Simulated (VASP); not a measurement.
Input:

```xyz
5
Lattice="5.0693 0.0000 0.0000 0.0000 5.0693 0.0000 0.0000 0.0000 5.0693" Properties=species:S:1:pos:R:3 pbc="T T T"
Mn     2.5355     2.5749     2.5704
Tl    -0.0298    -0.0423    -0.0030
Cl     0.0422     2.5974     2.5651
Cl     2.6406    -0.0757     2.5338
Cl     2.4155     2.5495    -0.0624
```

The numbers are results of LDA (Ceperley-Alder, Perdew-Zunger), VASP's LDA PAW potentials (set 64) (plane waves; VASP 6.6.1), not measurements. Settings: 300 eV cut-off, 3×3×3 Γ-centred mesh, Fermi-Dirac smearing of 0.020 eV, potentials Mn_pv Tl_d Cl.

At this cut-off the stress carries a Pulay error, which pulls relaxed volumes low. The run has a spin-polarised start. Other spin orders were not tried in this run.

Task: Estimate the cell moment, energy per atom (σ→0), pressure, largest force.

Result: 
```yaml
cell_moment: 5.00 μB
energy per atom (σ→0): -4.748 eV/atom
pressure: -4.64 GPa
largest_force: 0.378 eV/Å
```

Task: Give the moment on each site (PAW-sphere projection).

Result: 
```json
[
 {"site": "Mn1", "moment (μB)": "4.41"},
 {"site": "Tl2", "moment (μB)": "0.00"},
 {"site": "Cl3", "moment (μB)": "0.07"},
 {"site": "Cl4", "moment (μB)": "0.07"},
 {"site": "Cl5", "moment (μB)": "0.07"}
]
```

Total energies compare only between runs with the same potentials, cut-off and functional.

The structure comes from a computed database's MnTlCl3 entry; how it stands against other phases isn't given here. The cell was not relaxed at this level, atoms are displaced from their ideal sites.
